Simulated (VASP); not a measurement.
```
CELL_PARAMETERS angstrom
      6.20424     0.00000     0.00000
      0.00000     6.20424     0.00000
      0.00000     0.00000     6.20424
ATOMIC_POSITIONS crystal
  W  0.00000 0.00000 0.00000
  W  0.50000 0.50000 0.00000
  W  0.00000 0.50000 0.50000
  W  0.50000 0.00000 0.50000
  Se 0.35905 0.35905 0.35905
  Se 0.85905 0.14095 0.64095
  Se 0.64095 0.85905 0.14095
  Se 0.14095 0.64095 0.85905
  Se 0.64095 0.64095 0.64095
  Se 0.14095 0.85905 0.35905
  Se 0.35905 0.14095 0.85905
  Se 0.85905 0.35905 0.14095
```

Level of theory: r2SCAN meta-GGA, VASP's PBE PAW potentials (set 64) (plane waves; VASP 6.6.1). Run with 400 eV cut-off, 6×6×6 Γ-centred mesh, tetrahedra with Blöchl corrections, potentials W_sv Se.

Unless said otherwise, spin-orbit coupling is left out, though it shifts the bands of the heavy elements here.

**Question.** Tabulate the total density of states (states/eV per cell) against energy (eV; zero at the valence-band maximum or, without a gap, the Fermi level).

**Answer.** 
| E (eV) | DOS (states/eV) |
|---|---|
| -9.92 | 0.00 |
| -9.71 | 0.00 |
| -9.60 | 0.00 |
| -9.38 | 0.00 |
| -9.27 | 0.00 |
| -9.05 | 0.00 |
| -8.95 | 0.00 |
| -8.73 | 0.00 |
| -8.62 | 0.00 |
| -8.40 | 0.00 |
| -8.19 | 0.00 |
| -8.08 | 0.00 |
| -7.86 | 0.00 |
| -7.75 | 0.00 |
| -7.53 | 0.00 |
| -7.42 | 0.00 |
| -7.21 | 0.00 |
| -7.10 | 0.00 |
| -6.88 | 0.00 |
| -6.66 | 3.87 |
| -6.55 | 12.3 |
| -6.34 | 9.44 |
| -6.23 | 5.89 |
| -6.01 | 7.12 |
| -5.90 | 7.51 |
| -5.68 | 11.3 |
| -5.58 | 11.4 |
| -5.36 | 8.09 |
| -5.14 | 11.3 |
| -5.03 | 10.8 |
| -4.82 | 4.93 |
| -4.71 | 7.40 |
| -4.49 | 10.6 |
| -4.38 | 10.1 |
| -4.16 | 9.19 |
| -4.05 | 6.99 |
| -3.84 | 8.70 |
| -3.62 | 6.13 |
| -3.51 | 4.68 |
| -3.29 | 10.9 |
| -3.19 | 12.0 |
| -2.97 | 7.87 |
| -2.86 | 11.2 |
| -2.64 | 7.81 |
| -2.42 | 11.8 |
| -2.32 | 8.47 |
| -2.10 | 2.20 |
| -1.99 | 1.34 |
| -1.77 | 5.35 |
| -1.66 | 8.97 |
| -1.45 | 9.25 |
| -1.34 | 7.73 |
| -1.12 | 5.37 |
| -0.90 | 4.12 |
| -0.79 | 4.19 |
| -0.58 | 6.19 |
| -0.47 | 10.2 |
| -0.25 | 10.1 |
| -0.14 | 16.7 |
| 0.07 | 12.4 |
| 0.18 | 17.3 |
| 0.40 | 10.7 |
| 0.62 | 5.48 |
| 0.73 | 3.39 |
| 0.94 | 2.10 |
| 1.05 | 2.69 |
| 1.27 | 3.84 |
| 1.38 | 4.53 |
| 1.60 | 8.71 |
| 1.71 | 9.89 |
| 1.92 | 6.85 |
| 2.14 | 3.73 |
| 2.25 | 2.56 |
| 2.47 | 0.65 |
| 2.58 | 0.19 |
| 2.79 | 3.75 |
| 2.90 | 5.01 |
| 3.12 | 5.76 |
| 3.23 | 6.16 |
| 3.44 | 3.21 |
Within 2 eV below the Fermi level the largest weight inside VASP's projection spheres is W d, then Se p.

The structure was generated: WSe2 was put into the pyrite type (Pa-3), which need not be its known phase. It was relaxed first, which changed the volume by -7 %.
